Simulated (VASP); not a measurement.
The input files of a VASP run:

**INCAR**
```
# general
SYSTEM  = SrSnO3
PREC    = Accurate
ENCUT   = 500
LREAL   = .FALSE.
LASPH   = .TRUE.

# electronic loop
EDIFF   = 1E-6
NELM    = 100
ALGO    = Normal
LMAXMIX = 4

# smearing
ISMEAR  = 0
SIGMA   = 0.05

# functional
GGA     = PE

# ions
IBRION  = 2
NSW     = 60
ISIF    = 3
EDIFFG  = -0.02

# output
LWAVE   = .FALSE.
LCHARG  = .FALSE.
```

**POSCAR**
```
SrSnO3
1.0
  4.1148600000   0.0000000000   0.0000000000
  0.0000000000   4.1148600000   0.0000000000
  0.0000000000   0.0000000000   4.1148600000
Sr Sn O
1 1 3
Cart
  2.0574300000   2.0574300000   2.0574300000
  0.0000000000   0.0000000000   0.0000000000
  2.0574300000   0.0000000000   0.0000000000
  0.0000000000   2.0574300000   0.0000000000
  0.0000000000   0.0000000000   2.0574300000
```

### KPOINTS
```
Automatic mesh
0
Gamma
5 5 5
0 0 0
```

POTCAR, in this order: Sr_sv Sn_d O (PBE.64 set). Program: vasp_std.

Task: Write an equivalent input for Quantum ESPRESSO's pw.x.

Result: One equivalent input (not run):
```
&CONTROL
  calculation = 'vc-relax'
  pseudo_dir = './pseudo'
  outdir = './out'
  tprnfor = .true.
  tstress = .true.
  nstep = 60
  forc_conv_thr = 0.00078
/
&SYSTEM
  ibrav = 0
  nat = 5
  ntyp = 3
  ecutwfc = 84
  occupations = 'smearing'
  smearing = 'gaussian'
  degauss = 0.003675
  input_dft = 'pbe'
/
&ELECTRONS
  conv_thr = 7.3e-08
  electron_maxstep = 100
/
&IONS
/
&CELL
/
ATOMIC_SPECIES
  Sr 87.620 Sr.upf
  Sn 118.710 Sn.upf
  O 15.999 O.upf
CELL_PARAMETERS angstrom
     4.1148600    0.0000000    0.0000000
     0.0000000    4.1148600    0.0000000
     0.0000000    0.0000000    4.1148600
ATOMIC_POSITIONS crystal
  Sr   0.5000000  0.5000000  0.5000000
  Sn   0.0000000  0.0000000  0.0000000
  O    0.5000000  0.0000000  0.0000000
  O    0.0000000  0.5000000  0.0000000
  O    0.0000000  0.0000000  0.5000000
K_POINTS automatic
  5 5 5 0 0 0
```
Limits of the translation: the potentials are each code's own (VASP's PAW set, PseudoDojo norm-conserving files in pw.x), so ENCUT and ecutwfc are chosen apart and not converted; conv_thr bounds pw.x's estimated SCF error, while EDIFF bounds the energy change between steps; forc_conv_thr acts on force components and is met together with etot_conv_thr.

The structure comes from a computed database's SrSnO3 entry (Pm-3m); how it stands against other phases isn't given here. This run relaxes it. Symmetry was kept, so distortions that lower it aren't found. The start is the result of an earlier pass.
